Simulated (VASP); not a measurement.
# Cr2B (Fm-3m) in VASP: single point with r2SCAN+U

Aim: the single point of Cr2B with r2SCAN+U.

Program: VASP 6.6.1. These are calculated values, not measurements. Logs are shortened: lines on timing, memory, paths and dates and some standing lists are left out, and cuts for length are marked.

### 1 The cell of the first run

The structure is cubic, space group Fm-3m (No. 225). Conventional cell: a = 5.136 Å, b = 5.136 Å, c = 5.136 Å, α = 90.00°, β = 90.00°, γ = 90.00°. Within 2.9 Å of Cr (site symmetry -43m) lie 4 B at 2.22 Å and 6 Cr at 2.57 Å. Within 2.9 Å of B (site symmetry m-3m) lie 8 Cr at 2.22 Å.

### 2 Single point, r2SCAN+U

POSCAR

```
Cr2B
1.0
    0.0000000000      2.5680480000      2.5680480000
    2.5680480000      0.0000000000      2.5680480000
    2.5680480000      2.5680480000      0.0000000000
Cr B
2 1
Direct
    0.2500000000      0.2500000000      0.2500000000
    0.7500000000      0.7500000000      0.7500000000
    0.0000000000      0.0000000000      0.0000000000
```

INCAR.step1

```
SYSTEM = Cr2B
PREC = Accurate
ENCUT = 770
ISMEAR = -1
SIGMA = 0.1
LREAL = .False.
LASPH = .True.
NELM = 200
LMAXMIX = 4
LDAU = .True.
LDAUTYPE = 2
LDAUL = 2 -1
LDAUU = 5 0
LDAUJ = 0 0
NBANDS = 22
GGA = PE
ALGO = Normal
EDIFF = 1E-5
LWAVE = .True.
LCHARG = .False.
GGA_COMPAT = .False.
```

INCAR.step2

```
SYSTEM = Cr2B
PREC = Accurate
ENCUT = 770
EDIFF = 1E-6
ISMEAR = -1
SIGMA = 0.1
LREAL = .False.
LASPH = .True.
NELM = 200
ALGO = Normal
ISIF = 2
LWAVE = .False.
LCHARG = .False.
LMAXMIX = 4
LDAU = .True.
LDAUTYPE = 2
LDAUL = 2 -1
LDAUU = 5 0
LDAUJ = 0 0
LDAUPRINT = 1
METAGGA = R2SCAN
LMIXTAU = .True.
NBANDS = 22
ISTART = 1
GGA_COMPAT = .False.
```

KPOINTS

```
Automatic mesh
0
Gamma
  6 6 6
  0 0 0
```

Potentials or basis: VASP PAW PBE potentials, release 64 (Cr_sv, B).

Command:

```console
cat potpaw_PBE.64/Cr_sv/POTCAR potpaw_PBE.64/B/POTCAR > POTCAR
cp INCAR.step1 INCAR
mpirun -np 1 vasp_std > vasp.out
cp INCAR.step2 INCAR
mpirun -np 1 vasp_std > vasp.out
```

OUTCAR:

```text
SYSTEM = Cr2B
   PREC = Accurate
   ENCUT = 770
   EDIFF = 1E-6
   ISMEAR = -1
   LREAL = .False.
   LASPH = .True.
   NELM = 200
   ISIF = 2
   METAGGA = R2SCAN
   ISTART = 1

 ion  position               nearest neighbor table
   1  0.250  0.250  0.250-   3 2.22   3 2.22   3 2.22   3 2.22   2 2.57   2 2.57   2 2.57   2 2.57
                             2 2.57   2 2.57
   2  0.750  0.750  0.750-   3 2.22   3 2.22   3 2.22   3 2.22   1 2.57   1 2.57   1 2.57   1 2.57
                             1 2.57   1 2.57
   3  0.000  0.000  0.000-   2 2.22   2 2.22   2 2.22   1 2.22   2 2.22   1 2.22   1 2.22   1 2.22

  LATTYP: Found a face centered cubic cell.
 ALAT       =     5.1360960000

  Lattice vectors:

 A1 = (   0.0000000000,   2.5680480000,   2.5680480000)
 A2 = (   2.5680480000,   0.0000000000,   2.5680480000)
 A3 = (   2.5680480000,   2.5680480000,   0.0000000000)

Analysis of symmetry for initial positions (statically):
=====================================================================
 Subroutine PRICEL returns:
 Original cell was already a primitive cell.

 Routine SETGRP: Setting up the symmetry group for a
 face centered cubic supercell.

 Subroutine GETGRP returns: Found 48 space group operations
 (whereof 48 operations were pure point group operations)
 out of a pool of 48 trial point group operations.

The static configuration has the point symmetry O_h .

Analysis of symmetry for dynamics (positions and initial velocities):
=====================================================================
 Subroutine PRICEL returns:
 Original cell was already a primitive cell.

 Routine SETGRP: Setting up the symmetry group for a
 face centered cubic supercell.

 Subroutine GETGRP returns: Found 48 space group operations
 (whereof 48 operations were pure point group operations)
 out of a pool of 48 trial point group operations.

The dynamic configuration has the point symmetry O_h .

 Subroutine INISYM returns: Found 48 space group operations
 (whereof 48 operations are pure point group operations),
 and found     1 'primitive' translations

----------------------------------------------------------------------------------------

                                     Primitive cell

  volume of cell :      33.8719

  direct lattice vectors                    reciprocal lattice vectors
     0.000000000  2.568048000  2.568048000    -0.194700411  0.194700411  0.194700411
     2.568048000  0.000000000  2.568048000     0.194700411 -0.194700411  0.194700411
     2.568048000  2.568048000  0.000000000     0.194700411  0.194700411 -0.194700411

  length of vectors
     3.631768310  3.631768310  3.631768310     0.337231003  0.337231003  0.337231003

  position of ions in fractional coordinates (direct lattice)
     0.250000000  0.250000000  0.250000000
     0.750000000  0.750000000  0.750000000
     0.000000000  0.000000000  0.000000000

  ion indices of the primitive-cell ions
   primitive index   ion index
                 1           1
                 2           2
                 3           3

----------------------------------------------------------------------------------------

 KPOINTS: Automatic mesh

Automatic generation of k-mesh.
 Grid dimensions read from file:
 generate k-points for:    6    6    6

 Generating k-lattice:

  Cartesian coordinates                     Fractional coordinates (reciprocal lattice)
    -0.032450068  0.032450068  0.032450068     0.166666667  0.000000000  0.000000000
     0.032450068 -0.032450068  0.032450068     0.000000000  0.166666667  0.000000000
     0.032450068  0.032450068 -0.032450068     0.000000000  0.000000000  0.166666667

  Length of vectors
     0.056205167  0.056205167  0.056205167

  Shift w.r.t. Gamma in fractional coordinates (k-lattice)
     0.000000000  0.000000000  0.000000000

 Subroutine IBZKPT returns following result:
 ===========================================

 Found     16 irreducible k-points:

 Following reciprocal coordinates:
            Coordinates               Weight
  0.000000  0.000000  0.000000      1.000000
  0.166667  0.000000  0.000000      8.000000
  0.333333  0.000000  0.000000      8.000000
  0.500000  0.000000  0.000000      4.000000
[... 37 lines left out ...]
   ISYM   =      2    0-nonsym 1-usesym 2-fastsym
   POTIM  = 0.5000    time-step for ionic-motion
   TEBEG  =    0.0;   TEEND  =   0.0 temperature during run
   PSTRESS=    0.0 pullay stress
   NELECT =      31.0000    total number of electrons
   NUPDOWN=      -1.0000    fix difference up-down
   EMIN   =  10.00;   EMAX   =-10.00  energy-range for DOS
   EFERMI =   0.00;   METHOD = LEGACY
   ISMEAR =    -1;   SIGMA  =   0.10  broadening in eV -4-tet -1-fermi 0-gaus
   EFERMI_NEDOS =   21; number of points for ismear=-14 and -15
   IALGO  =     38    algorithm
   IMIX   =      4    mixing-type and parameters
     AMIX     =   0.40;   BMIX     =  1.00
     AMIX_MAG =   1.60;   BMIX_MAG =  1.00
  volume/ion in A,a.u.               =      11.29        76.19
  Fermi-wavevector in a.u.,A,eV,Ry     =   1.589458  3.003639 34.373422  2.526375
  Thomas-Fermi vector in A             =   2.688304
   LORBIT       =      0    0 simple, 1 ext, 2 COOP (PROOUT), +10 PAW based schemes
 LDA+U is selected, type is set to LDAUTYPE =  2
   angular momentum for each species LDAUL =     2   -1
   U (eV)           for each species LDAUU =   5.0  0.0
   J (eV)           for each species LDAUJ =   0.0  0.0
   METAGGA = R2SCAN    functional components
   LHFCALC =     F    Hartree Fock is set to
   AEXX    =    0.0000 exact exchange contribution
   IVDW    =     0    specifies the selected vdW correction
   LEPSILON=     F    determine dielectric tensor
   LRPA    =     F    only Hartree local field effects (RPA)
 non-spin polarized calculation
  energy-cutoff  :      770.00
  volume of cell :       33.87
 maximum number of plane-waves:      1676
 NGX is ok and might be reduce to    36
   NGX = 17   NGY = 17   NGZ = 17

atom =   1  type =  1  l = 2

 onsite density matrix

spin component  1

  0.1924  0.0000  0.0000  0.0000  0.0000
  0.0000  0.1924 -0.0000  0.0000 -0.0000
  0.0000 -0.0000  0.5921 -0.0000 -0.0000
  0.0000  0.0000 -0.0000  0.1924 -0.0000
  0.0000 -0.0000 -0.0000 -0.0000  0.5921

spin component  2

  0.1924  0.0000  0.0000  0.0000  0.0000
  0.0000  0.1924 -0.0000  0.0000 -0.0000
  0.0000 -0.0000  0.5921 -0.0000 -0.0000
  0.0000  0.0000 -0.0000  0.1924 -0.0000
  0.0000 -0.0000 -0.0000 -0.0000  0.5921

 occupancies and eigenvectors

  o =  0.1924  v =  1.0000  0.0000  0.0000  0.0000  0.0000  0.0000  0.0000  0.0000  0.0000  0.0000      0.0000  0.0000  0.0000  0.0000  0.0000  0.0000  0.0000  0.0000  0.0000  0.0000
  o =  0.1924  v =  0.0000  0.0000  0.0000  0.0000  0.0000  1.0000  0.0000  0.0000  0.0000  0.0000      0.0000  0.0000  0.0000  0.0000  0.0000  0.0000  0.0000  0.0000  0.0000  0.0000
  o =  0.1924  v =  0.0000 -0.7959  0.0000  0.6055 -0.0000  0.0000  0.0000  0.0000  0.0000  0.0000      0.0000  0.0000  0.0000  0.0000  0.0000  0.0000  0.0000  0.0000  0.0000  0.0000
  o =  0.1924  v =  0.0000  0.0000  0.0000  0.0000  0.0000  0.0000 -0.7959  0.0000  0.6055 -0.0000      0.0000  0.0000  0.0000  0.0000  0.0000  0.0000  0.0000  0.0000  0.0000  0.0000
  o =  0.1924  v =  0.0000 -0.6055 -0.0000 -0.7959 -0.0000  0.0000  0.0000  0.0000  0.0000  0.0000      0.0000  0.0000  0.0000  0.0000  0.0000  0.0000  0.0000  0.0000  0.0000  0.0000
  o =  0.1924  v =  0.0000  0.0000  0.0000  0.0000  0.0000  0.0000 -0.6055 -0.0000 -0.7959 -0.0000      0.0000  0.0000  0.0000  0.0000  0.0000  0.0000  0.0000  0.0000  0.0000  0.0000
  o =  0.5921  v =  0.0000  0.0000  0.0000  0.0000  0.0000  0.0000 -0.0000 -0.3680  0.0000  0.9298      0.0000  0.0000  0.0000  0.0000  0.0000  0.0000  0.0000  0.0000  0.0000  0.0000
  o =  0.5921  v =  0.0000 -0.0000 -0.3680  0.0000  0.9298  0.0000  0.0000  0.0000  0.0000  0.0000      0.0000  0.0000  0.0000  0.0000  0.0000  0.0000  0.0000  0.0000  0.0000  0.0000
  o =  0.5921  v =  0.0000  0.0000  0.0000  0.0000  0.0000  0.0000 -0.0000 -0.9298  0.0000 -0.3680      0.0000  0.0000  0.0000  0.0000  0.0000  0.0000  0.0000  0.0000  0.0000  0.0000
  o =  0.5921  v =  0.0000 -0.0000 -0.9298  0.0000 -0.3680  0.0000  0.0000  0.0000  0.0000  0.0000      0.0000  0.0000  0.0000  0.0000  0.0000  0.0000  0.0000  0.0000  0.0000  0.0000

atom =   2  type =  1  l = 2

 onsite density matrix

spin component  1

  0.1924 -0.0000 -0.0000  0.0000  0.0000
 -0.0000  0.1924  0.0000  0.0000  0.0000
 -0.0000  0.0000  0.5921 -0.0000  0.0000
  0.0000  0.0000 -0.0000  0.1924  0.0000
  0.0000  0.0000  0.0000  0.0000  0.5921

spin component  2

  0.1924 -0.0000 -0.0000  0.0000  0.0000
 -0.0000  0.1924  0.0000  0.0000  0.0000
 -0.0000  0.0000  0.5921 -0.0000  0.0000
  0.0000  0.0000 -0.0000  0.1924  0.0000
  0.0000  0.0000  0.0000  0.0000  0.5921

 occupancies and eigenvectors

  o =  0.1924  v =  1.0000  0.0000  0.0000  0.0000  0.0000  0.0000  0.0000  0.0000  0.0000  0.0000      0.0000  0.0000  0.0000  0.0000  0.0000  0.0000  0.0000  0.0000  0.0000  0.0000
  o =  0.1924  v =  0.0000  0.0000  0.0000  0.0000  0.0000  1.0000  0.0000  0.0000  0.0000  0.0000      0.0000  0.0000  0.0000  0.0000  0.0000  0.0000  0.0000  0.0000  0.0000  0.0000
  o =  0.1924  v =  0.0000  0.1173 -0.0000  0.9931  0.0000  0.0000  0.0000  0.0000  0.0000  0.0000      0.0000  0.0000  0.0000  0.0000  0.0000  0.0000  0.0000  0.0000  0.0000  0.0000
  o =  0.1924  v =  0.0000  0.0000  0.0000  0.0000  0.0000  0.0000  0.1173 -0.0000  0.9931  0.0000      0.0000  0.0000  0.0000  0.0000  0.0000  0.0000  0.0000  0.0000  0.0000  0.0000
  o =  0.1924  v =  0.0000  0.0000  0.0000  0.0000  0.0000  0.0000  0.9931 -0.0000 -0.1173 -0.0000      0.0000  0.0000  0.0000  0.0000  0.0000  0.0000  0.0000  0.0000  0.0000  0.0000
  o =  0.1924  v =  0.0000  0.9931 -0.0000 -0.1173 -0.0000  0.0000  0.0000  0.0000  0.0000  0.0000      0.0000  0.0000  0.0000  0.0000  0.0000  0.0000  0.0000  0.0000  0.0000  0.0000
  o =  0.5921  v =  0.0000  0.0000  0.0000  0.0000  0.0000  0.0000 -0.0000  0.0224  0.0000 -0.9997      0.0000  0.0000  0.0000  0.0000  0.0000  0.0000  0.0000  0.0000  0.0000  0.0000
  o =  0.5921  v =  0.0000 -0.0000  0.0224  0.0000 -0.9997  0.0000  0.0000  0.0000  0.0000  0.0000      0.0000  0.0000  0.0000  0.0000  0.0000  0.0000  0.0000  0.0000  0.0000  0.0000
  o =  0.5921  v =  0.0000  0.0000  0.0000  0.0000  0.0000  0.0000 -0.0000 -0.9997 -0.0000 -0.0224      0.0000  0.0000  0.0000  0.0000  0.0000  0.0000  0.0000  0.0000  0.0000  0.0000
  o =  0.5921  v =  0.0000 -0.0000 -0.9997 -0.0000 -0.0224  0.0000  0.0000  0.0000  0.0000  0.0000      0.0000  0.0000  0.0000  0.0000  0.0000  0.0000  0.0000  0.0000  0.0000  0.0000

 number of electron      31.0000006 magnetization

 Free energy of the ion-electron system (eV)
  ---------------------------------------------------
  ext. energy  EPLUGINS =         0.00000000
  ---------------------------------------------------
  free energy    TOTEN  =       -26.22865238 eV

  energy without entropy =      -26.15248408  energy(sigma->0) =      -26.19056823

 E-fermi :  11.1919     XC(G=0): -13.5630

 val. band max:       11.0907038043   @ k =  -0.3333   0.3333   0.1667
 cond. band min:      11.1931690338   @ k =  -0.3333   0.1667   0.0000
 fundamental gap:      0.1024652295
 Fermi energy:        11.1919301524

 k-point     1 :       0.0000    0.0000    0.0000
  band No.  band energies     occupation
      1     -64.4007      2.00000
      2     -64.2265      2.00000
      3     -34.6142      2.00000
      4     -34.6142      2.00000
      5     -34.6142      2.00000
      6     -34.2640      2.00000
[... 389 lines left out ...]
     21      13.2474      0.00000
     22      13.3266      0.00000

------------------------ aborting loop because EDIFF is reached ----------------------------------------

  FORCE on cell =-STRESS in cart. coord.  units (eV):
  Direction    XX          YY          ZZ          XY          YZ          ZX
  --------------------------------------------------------------------------------------
  -------------------------------------------------------------------------------------
  Total       -1.9680911     -1.9680911     -1.9680911      0.0000000      0.0000000      0.0000000
  in kB      -93.0928588    -93.0928588    -93.0928588      0.0000000      0.0000000      0.0000000
  external PRESSURE =     -93.0928588 kB  Pullay stress =       0.0000000 kB

 VOLUME and BASIS-vectors are now :
 -----------------------------------------------------------------------------
  energy-cutoff  :      770.00
  volume of cell :       33.87
      direct lattice vectors                 reciprocal lattice vectors
     0.000000000  2.568048000  2.568048000    -0.194700411  0.194700411  0.194700411
     2.568048000  0.000000000  2.568048000     0.194700411 -0.194700411  0.194700411
     2.568048000  2.568048000  0.000000000     0.194700411  0.194700411 -0.194700411

 POSITION                                       TOTAL-FORCE (eV/Angst)
 -----------------------------------------------------------------------------------
      1.28402      1.28402      1.28402         0.000000      0.000000      0.000000
      3.85207      3.85207      3.85207        -0.000000     -0.000000     -0.000000
      0.00000      0.00000      0.00000        -0.000000      0.000000     -0.000000
 -----------------------------------------------------------------------------------
    total drift:                                0.000000      0.000000      0.000000

  FREE ENERGIE OF THE ION-ELECTRON SYSTEM (eV)
  ---------------------------------------------------
  free  energy   TOTEN  =       -26.2286523842 eV

  energy  without entropy=      -26.1524840756  energy(sigma->0) =      -26.19056823
```

Run time: 66 s. Hardware: 1 thread of AMD EPYC 9R45 (Zen 5), shared host; peak memory 0.18 GiB.

Results:

```
Free energy            : -26.2287 eV
Pressure               : -9.3 GPa
Band gap on the k mesh : zero (an odd number of electrons rules out a gap without spin polarisation)
```

Levels at points of the mesh, in eV from the Fermi level:
```tsv
k point	band 13	band 14	band 15	band 16	band 17	band 18
(0.00, 0.00, 0.00)	-4.10	-4.10	0.95	0.95	2.26	2.26
(0.50, 0.00, 0.00)	-2.31	-2.31	-0.81	-0.81	0.37	0.37
(0.50, 0.50, 0.00)	-2.83	-1.96	-1.96	0.88	1.00	1.00
```

Eigenvalues of the final occupation matrices:
```tsv
site	spin	trace	eigenvalues
site 1 d	1	1.76	0.19 0.19 0.19 0.59 0.59
site 1 d	2	1.76	0.19 0.19 0.19 0.59 0.59
site 2 d	1	1.76	0.19 0.19 0.19 0.59 0.59
site 2 d	2	1.76	0.19 0.19 0.19 0.59 0.59
```

Caveat: the cell stands under tension; the PAW data sets were made with another functional, which shifts forces and pressure a little; the run has no spin polarisation; U without spin polarisation on a metal has little footing; the U is typed as a test and isn't derived for this compound.

The gap in the log of VASP goes by the Fermi energy; the results here count the filled bands.